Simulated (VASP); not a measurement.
Consider the following.

```
MgS
1.0
    0.00000     2.58907     2.58907
    2.58907     0.00000     2.58907
    2.58907     2.58907     0.00000
Mg S
1 1
Direct
  0.00000   0.00000   0.00000
  0.50000   0.50000   0.50000
```

These are PBEsol GGA, VASP's PBE PAW potentials (set 64) (plane waves; VASP) values and carry that method's errors. Numerical set-up: 480 eV cut-off, 10×10×10 Γ-centred mesh, Gaussian smearing of 0.050 eV, potentials Mg S.

Each row applies one change to this cell, which was relaxed at other settings and keeps the small stress of the first row; at a fixed cut-off the stress holds a Pulay part, so it need not integrate to ΔE exactly. Stress is in GPa, positive when the cell is compressed; gaps are those on the k-mesh, and 0.00 means metallic.

| change | ΔE (meV/atom) | σxx | σyy | σzz | largest shear component, with its sign (GPa) | largest force (eV/Å) | gap (eV) |
|---|---|---|---|---|---|---|---|
| none | 0.0 | -0.03 | -0.03 | -0.03 | 0.00 | 0.000 | 2.73 |
| shear strain γ_xy = +0.5 % | 0.1 | -0.03 | -0.03 | -0.03 | -0.27 | 0.000 | 2.71 |
| shear strain γ_xy = -0.5 % | 0.1 | -0.03 | -0.03 | -0.03 | 0.27 | 0.000 | 2.71 |
| shear strain γ_xy = +1.0 % | 0.3 | -0.02 | -0.02 | -0.03 | -0.54 | 0.000 | 2.68 |
| shear strain γ_xy = -1.0 % | 0.3 | -0.02 | -0.02 | -0.03 | 0.54 | 0.000 | 2.68 |
| shear strain γ_xy = +1.5 % | 0.7 | -0.02 | -0.02 | -0.04 | -0.82 | 0.000 | 2.65 |
| shear strain γ_xy = -1.5 % | 0.7 | -0.02 | -0.02 | -0.04 | 0.82 | 0.000 | 2.65 |
| shear strain γ_xy = +2.0 % | 1.2 | -0.01 | -0.01 | -0.04 | -1.09 | 0.000 | 2.62 |
| shear strain γ_xy = -2.0 % | 1.2 | -0.01 | -0.01 | -0.04 | 1.09 | 0.000 | 2.62 |
| shear strain γ_xy = +2.5 % | 1.8 | 0.00 | 0.00 | -0.05 | -1.36 | 0.000 | 2.59 |
| shear strain γ_xy = -2.5 % | 1.8 | 0.00 | 0.00 | -0.05 | 1.36 | 0.000 | 2.59 |
| shear strain γ_xy = +3.0 % | 2.7 | 0.01 | 0.01 | -0.06 | -1.63 | 0.000 | 2.55 |
| shear strain γ_xy = -3.0 % | 2.7 | 0.01 | 0.01 | -0.06 | 1.63 | 0.000 | 2.55 |

Failed runs are left out, and for metals the shear rows, which the mesh's noise covers.

The compound is MgS in the rock salt structure.
